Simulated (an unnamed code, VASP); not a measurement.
# SnO2: VASP beside the unnamed code, part 3 of 3

One calculation is typed for both programs; each brings its own data sets. How far apart do they land? The cell is taken from a series of runs on this material, whose earlier steps may have relaxed, scaled, displaced or heated it; both programs get it as it stands.

VASP 6.6.1 and the unnamed code.

So far: Starting point; the unnamed code: zone-centre phonons, PBE, pair 1; VASP: zone-centre phonons, PBE, pair 1; Side by side.

**5. VASP: zone-centre phonons, PBE, pair 2**

Level of this step: PBE; plane waves and PAW (Sn_d, O) (VASP).

Second derivatives magnify differences that forces hide, and they need a tight electronic threshold.

INCAR

```
SYSTEM = SnO2
PREC = Accurate
ENCUT = 600
EDIFF = 1E-08
NELM = 120
ISMEAR = 0
SIGMA = 0.01
LREAL = .FALSE.
ALGO = Normal
GGA = PE
NBANDS = 19
LORBIT = 11
LWAVE = .FALSE.
LCHARG = .FALSE.
ISIF = 2
IBRION = 8
LASPH = .TRUE.
GGA_COMPAT = .FALSE.
EFERMI = MIDGAP
NELMDL = -8
KPAR = 2
```

POSCAR

```
SnO2
1.0
    3.2595497814      0.0000000000      0.0000000000
   -1.6297748907      2.7949038768      0.0000000000
    0.0000000000      0.0000000000     28.3080000000
Sn O
1 2
Direct
    0.0000000000      0.0000000000      0.3532570298
    0.3333526363      0.6667052726      0.3887312260
    0.6666473637      0.3332947274      0.3177828336
```

KPOINTS

```
Automatic mesh
0
Gamma
9 9 1
0 0 0
```

Potentials, in the order of the species: Sn_d and O (PBE family, release 64).

Run with:

```bash
> mpirun -np 2 vasp_std
```

Numbers of over 12 decimals in the logs are rounded to 6 here.

Output:

```text
[... set-up lines as in an earlier step ...]
 entering main loop
       N       E                     dE             d eps       ncg     rms          rms(c)
DAV:   1     0.247353968185E+03    0.24735E+03   -0.12118E+04  1094   0.122E+03
DAV:   2     0.178440466908E+02   -0.22951E+03   -0.22223E+03  1273   0.279E+02
DAV:   3    -0.203329440165E+02   -0.38177E+02   -0.37867E+02  1285   0.134E+02
DAV:   4    -0.211853479795E+02   -0.85240E+00   -0.85174E+00  1282   0.240E+01
[...]
DAV:  25    -0.181852933918E+02   -0.12726E-06   -0.96453E-10  1009   0.165E-04    0.204E-05
DAV:  26    -0.181852934032E+02   -0.11338E-07    0.76521E-11  1166   0.641E-05    0.481E-06
DAV:  27    -0.181852934114E+02   -0.82177E-08    0.78871E-11   883   0.610E-05
   1 F= -.18185293E+02 E0= -.18185293E+02  d E =0.000000E+00
 Linear response reoptimize wavefunctions to high precision
DAV:   1    -0.181852934183E+02   -0.69667E-08    0.11964E-10   954   0.488E-05
DAV:   2    -0.181852934182E+02    0.10368E-09    0.12861E-10   986   0.138E-05
[...]
RMM:  12    -0.359151629472E+00   -0.20173E-06   -0.15787E-07  2016   0.785E-05    0.342E-06
RMM:  13    -0.359151610770E+00    0.18701E-07    0.36364E-08  1984   0.561E-05    0.143E-06
RMM:  14    -0.359151620415E+00   -0.96445E-08   -0.28202E-08  1968   0.467E-05    0.955E-07
 first order change of Fermi-energy   0.17770E+00
 force on displaced ion       2 direction 2 :   0.000  -9.011  -0.187
 Linear response progress:
  Degree of freedom:   6/  6
       N       E                     dE             d eps       ncg     rms          rms(c)
RMM:   1    -0.408855078961E+00   -0.40886E+00    0.21115E-01  2009   0.410E+00
RMM:   2    -0.396251795764E+00    0.12603E-01   -0.13890E-02  1684   0.100E+00    0.189E-01
RMM:   3    -0.397135179178E+00   -0.88338E-03   -0.21977E-03  1846   0.319E-01    0.812E-02
RMM:   4    -0.397782756638E+00   -0.64758E-03   -0.32575E-04  1811   0.128E-01    0.394E-02
[...]
RMM:  19    -0.397959860125E+00    0.43847E-07    0.63562E-08  1932   0.701E-05    0.171E-06
RMM:  20    -0.397959844063E+00    0.16062E-07    0.54626E-08  1927   0.580E-05    0.144E-06
RMM:  21    -0.397959841062E+00    0.30008E-08    0.56012E-08  1969   0.453E-05    0.580E-07
 first order change of Fermi-energy  -0.17903E+01
 force on displaced ion       2 direction 3 :  -0.000  -0.192 -12.613
 Linear response finished
```

OUTCAR, selected parts (step 5):

```text
  Total       -0.5332535     -0.0343953      0.0197876      0.0000000      0.0036810      0.0000000
  in kB       -3.3129178     -0.2136858      0.1229337      0.0000000      0.0228685      0.0000000
  external PRESSURE =      -1.1345566 kB  Pullay stress =       0.0000000 kB

 POSITION                                       TOTAL-FORCE (eV/Angst)
 -----------------------------------------------------------------------------------
      0.00000      0.00000     10.00000         0.000000      0.000000      0.000000
      0.00000      1.86338     11.00420         0.000000      0.001977      0.052534
      1.62977      0.93153      8.99580         0.000000     -0.001977     -0.052534
 -----------------------------------------------------------------------------------
    total drift:                               -0.000000      0.000001      0.000045

[... 1 part as in an earlier step ...]

[... 1 further part left out ...]
```

**6. The unnamed code: zone-centre phonons, PBE, pair 2**

The same cell, functional and mesh now go to the unnamed code, which takes its cutoff from its data sets.

The cell is taken from a series of runs on this material, whose earlier steps may have relaxed, scaled, displaced or heated it; both programs get it as it stands.

input.yaml

```yaml
crystal:
  lattice:
    - [3.2595497814, 0.0, 0.0]
    - [-1.6297748907, 2.7949038768, 0.0]
    - [0.0, 0.0, 28.308]
  atoms:
    - { symbol: Sn, position: [0.0, 0.0, 0.3532570298] }
    - { symbol: O, position: [0.3333526363, 0.6667052726, 0.388731226] }
    - { symbol: O, position: [0.6666473637, 0.3332947274, 0.3177828336] }
  periodic: [true, true, false]
kpoints:
  mp_grid: { grid: [9, 9, 1] }
hamiltonian:
  xc: pbe
  pseudopotentials: { kind: paw, paw: { folder: soft_1 } }
scf:
  occupations: { method: fixed }
output:
  eigenvalues: true
phonons:
  method: dfpt
```

Run with:

```bash
> dft run input.yaml --threads 4 --pin off --max-ram 16384MiB --backend cpu --events-out ev --progress --plain --runs-dir out
```

Output:

```text
[...]
Crystal: 3 atoms, lattice volume = 257.890 Å³
Basis set: ecut = 420 eV, 5159 PW (Γ), exchange–correlation on 48×48×384 points (8 copies of the dense FFT grid, shifted against one another)
Bands: 17, of which v1, the nominal top of the filled ones, is band 13 counted from 1 (12 counted from 0)
Symmetry: 4 space group operations
[...]
k-point 2: bands = [... 9 lower, -10.3348, -9.4914, -8.7644, -8.4368, -4.0528, -1.4267, 0.3596, 0.7740]
  k-point 24: bands = [... 9 lower, -11.1068, -9.8910, -8.7951, -8.2703, -2.6959, 0.2191, 0.7306, 2.4495]
[...]
ASR residual: 1.070e-4 → 0.000e0 eV/Å²; symmetrization residual: 9.172e-6 eV/Å²
[...]
ASR residual per site (eV/Å²): 9.23e-5 1.05e-4 1.07e-4
  Γ frequencies (cm⁻¹): 0.00 0.00 0.00 369.69 381.08 426.02 431.15 469.77 517.91
[...]
[key lines of the parts left out:]
SCF converged after 10 iterations
Free energy (F): -7158.610521 eV
Fermi energy:    -8.270349 eV
```

It took 28 s on 4 threads of Arm Neoverse V2, shared host; peak memory 0.81 GiB.

**7. Side by side**

The two programs side by side:

| quantity | unnamed code | VASP | difference |
| --- | --- | --- | --- |
| optical mode 1 (cm⁻¹) | 369.7 | 374.7 | -1.34 % |
| optical mode 2 (cm⁻¹) | 381.1 | 386.0 | -1.28 % |
| optical mode 3 (cm⁻¹) | 426.0 | 428.9 | -0.68 % |
| optical mode 4 (cm⁻¹) | 431.1 | 434.2 | -0.69 % |
| optical mode 5 (cm⁻¹) | 469.8 | 469.0 | +0.15 % |
| optical mode 6 (cm⁻¹) | 517.9 | 515.2 | +0.52 % |

Modes are paired by rising frequency, not by their patterns, so a pair may set unlike modes beside each other; they are those without the splitting of longitudinal modes. Where the cell holds vacuum, a pressure given here is an average over it and none of the material.

**8. VASP: zone-centre phonons, PBE, pair 3**

Second derivatives magnify differences that forces hide, and they need a tight electronic threshold.

INCAR is that of step 5.

POSCAR

```
SnO2
1.0
    3.2272770113      0.0000000000      0.0000000000
   -1.6136385057      2.8228529156      0.0000000000
    0.0000000000      0.0000000000     28.3080000000
Sn O
1 2
Direct
    0.0000000000      0.0000000000      0.3532570298
    0.3333377522      0.6666755045      0.3887312187
    0.6666622478      0.3333244955      0.3177828409
```

KPOINTS is that of step 5.

Run with:

```bash
> mpirun -np 2 vasp_std
```

Output:

```text
[... set-up lines as in an earlier step ...]
 entering main loop
       N       E                     dE             d eps       ncg     rms          rms(c)
DAV:   1     0.248110398711E+03    0.24811E+03   -0.12194E+04  1086   0.123E+03
DAV:   2     0.160370128673E+02   -0.23207E+03   -0.22249E+03  1321   0.278E+02
DAV:   3    -0.203946094962E+02   -0.36432E+02   -0.36352E+02  1277   0.132E+02
DAV:   4    -0.211880237636E+02   -0.79341E+00   -0.79302E+00  1306   0.232E+01
[...]
DAV:  25    -0.181852822521E+02   -0.12198E-06   -0.93634E-10  1001   0.167E-04    0.201E-05
DAV:  26    -0.181852822635E+02   -0.11477E-07    0.50432E-11  1160   0.651E-05    0.520E-06
DAV:  27    -0.181852822718E+02   -0.83014E-08    0.69333E-11   877   0.633E-05
   1 F= -.18185282E+02 E0= -.18185282E+02  d E =0.000000E+00
 Linear response reoptimize wavefunctions to high precision
DAV:   1    -0.181852822788E+02   -0.69826E-08    0.11378E-10   948   0.493E-05
DAV:   2    -0.181852822787E+02    0.12733E-09    0.11780E-10   992   0.141E-05
[...]
RMM:  13    -0.359314932420E+00    0.18801E-07    0.35322E-08  1950   0.264E-05    0.127E-06
RMM:  14    -0.359314944801E+00   -0.12381E-07    0.72390E-09  1929   0.190E-05    0.655E-07
RMM:  15    -0.359314944171E+00    0.63007E-09    0.24554E-08  1787   0.177E-05    0.420E-07
 first order change of Fermi-energy  -0.83574E-01
 force on displaced ion       2 direction 2 :   0.000  -8.666   0.186
 Linear response progress:
  Degree of freedom:   6/  6
       N       E                     dE             d eps       ncg     rms          rms(c)
RMM:   1    -0.408853164603E+00   -0.40885E+00    0.21117E-01  2008   0.410E+00
RMM:   2    -0.396251547323E+00    0.12602E-01   -0.13891E-02  1685   0.100E+00    0.189E-01
RMM:   3    -0.397135084431E+00   -0.88354E-03   -0.21976E-03  1848   0.320E-01    0.812E-02
RMM:   4    -0.397782883864E+00   -0.64780E-03   -0.32607E-04  1808   0.128E-01    0.394E-02
[...]
RMM:  19    -0.397959834148E+00    0.50172E-07   -0.29938E-08  1953   0.476E-05    0.164E-06
RMM:  20    -0.397959824054E+00    0.10093E-07   -0.67669E-08  1918   0.341E-05    0.824E-07
RMM:  21    -0.397959816297E+00    0.77578E-08   -0.17828E-08  1959   0.259E-05    0.629E-07
 first order change of Fermi-energy  -0.17892E+01
 force on displaced ion       2 direction 3 :  -0.000   0.182 -12.613
 Linear response finished
```

From OUTCAR (step 8):

```text
  Total       -0.0319904     -0.5354903      0.0197807      0.0000000     -0.0031493      0.0000000
  in kB       -0.1987452     -3.3268140      0.1228908      0.0000000     -0.0195654      0.0000000
  external PRESSURE =      -1.1342228 kB  Pullay stress =       0.0000000 kB

 POSITION                                       TOTAL-FORCE (eV/Angst)
 -----------------------------------------------------------------------------------
      0.00000      0.00000     10.00000         0.000000     -0.000000     -0.000000
     -0.00000      1.88193     11.00420         0.000000     -0.001666      0.052539
      1.61364      0.94093      8.99580        -0.000000      0.001666     -0.052539
 -----------------------------------------------------------------------------------
    total drift:                               -0.000000     -0.000001      0.000045

[... 1 part as in an earlier step ...]

[... 1 further part left out ...]
```

**9. The unnamed code: zone-centre phonons, PBE, pair 3**

The same cell, functional and mesh now go to the unnamed code, which takes its cutoff from its data sets.

The cell is taken from a series of runs on this material, whose earlier steps may have relaxed, scaled, displaced or heated it; both programs get it as it stands.

input.yaml, the sections that differ from step 6:

```yaml
crystal:
  lattice:
    - [3.2272770113, 0.0, 0.0]
    - [-1.6136385057, 2.8228529156, 0.0]
    - [0.0, 0.0, 28.308]
  atoms:
    - { symbol: Sn, position: [0.0, 0.0, 0.3532570298] }
    - { symbol: O, position: [0.3333377523, 0.6666755045, 0.3887312187] }
    - { symbol: O, position: [0.6666622477, 0.3333244955, 0.3177828409] }
  periodic: [true, true, false]
# kpoints, hamiltonian, scf, output, phonons: as in step 6
```

Run with:

```bash
> dft run input.yaml --threads 4 --pin off --max-ram 16384MiB --backend cpu --events-out ev --progress --plain --runs-dir out
```

Output:

```text
[...]
Crystal: 3 atoms, lattice volume = 257.890 Å³
Basis set: ecut = 420 eV, 5143 PW (Γ), exchange–correlation on 48×48×384 points (8 copies of the dense FFT grid, shifted against one another)
Bands: 17, of which v1, the nominal top of the filled ones, is band 13 counted from 1 (12 counted from 0)
Symmetry: 4 space group operations
[...]
k-point 2: bands = [... 9 lower, -10.2768, -9.4936, -8.7267, -8.4420, -4.0610, -1.3833, 0.3321, 0.7587]
  k-point 24: bands = [... 9 lower, -11.1347, -9.8627, -8.7927, -8.2832, -2.7187, 0.1805, 0.6695, 2.4855]
[...]
ASR residual: 2.395e-4 → 0.000e0 eV/Å²; symmetrization residual: 8.219e-6 eV/Å²
[...]
ASR residual per site (eV/Å²): 2.40e-4 4.50e-5 4.55e-5
  Γ frequencies (cm⁻¹): 0.00 0.00 0.00 369.51 381.29 426.03 431.16 469.75 517.89
[...]
[key lines of the parts left out:]
SCF converged after 10 iterations
Free energy (F): -7158.610517 eV
Fermi energy:    -8.273516 eV
```

The job ended after 30 s (4 threads of Arm Neoverse V2, shared host; peak memory 0.8 GiB).

**10. Comparison**

Both answers:

| quantity | unnamed code | VASP | difference |
| --- | --- | --- | --- |
| optical mode 1 (cm⁻¹) | 369.5 | 374.5 | -1.32 % |
| optical mode 2 (cm⁻¹) | 381.3 | 386.3 | -1.29 % |
| optical mode 3 (cm⁻¹) | 426.0 | 428.7 | -0.62 % |
| optical mode 4 (cm⁻¹) | 431.2 | 434.4 | -0.75 % |
| optical mode 5 (cm⁻¹) | 469.8 | 469.0 | +0.16 % |
| optical mode 6 (cm⁻¹) | 517.9 | 515.2 | +0.52 % |

Modes are paired by rising frequency, not by their patterns, so a pair may set unlike modes beside each other; they are those without the splitting of longitudinal modes. Where the cell holds vacuum, a pressure given here is an average over it and none of the material.

**11. Outcome**

```
r.m.s. difference of the optical zone-centre modes, each program's sorted by frequency (zone-centre phonons, PBE, pair 1) : 3.6 cm⁻¹
difference in optical mode 1 (zone-centre phonons, PBE, pair 1)                                                           : -1.3 %
r.m.s. difference of the optical zone-centre modes, each program's sorted by frequency (zone-centre phonons, PBE, pair 2) : 3.5 cm⁻¹
difference in optical mode 1 (zone-centre phonons, PBE, pair 2)                                                           : -1.3 %
r.m.s. difference of the optical zone-centre modes, each program's sorted by frequency (zone-centre phonons, PBE, pair 3) : 3.5 cm⁻¹
difference in optical mode 1 (zone-centre phonons, PBE, pair 3)                                                           : -1.3 %
```

In words: The r.m.s. difference of the optical zone-centre modes, each program's sorted by frequency is 3.6 cm⁻¹ (zone-centre phonons, PBE, pair 1). Among the rows given in per cent, the largest difference of the zone-centre phonons, PBE, pair 1 pair is in optical mode 1, -1.3 %. Among the rows given in per cent, the largest difference of the zone-centre phonons, PBE, pair 2 pair is in optical mode 1, -1.3 %. Among the rows given in per cent, the largest difference of the zone-centre phonons, PBE, pair 3 pair is in optical mode 1, -1.3 %. 1 further pair of this series is not shown here. Such differences can come from data sets, numerical settings and the points named under the comparisons, not from the functional's error against experiment.

[Lines on the potential files, build, host, timing and source positions are cut from VASP's logs without a mark.]

[Logs are printed without paths, hosts, clocks, repeated set-up lines and the standing remarks that a program may print on its own settings, such as how far it seeks lower states.]

[Hosts, paths, dates, database ids (printed as entryN), source tags and the programs' standing remarks are cut or masked in the printed files.]

[VASP runs that did not converge can be left out without a line of their own.]
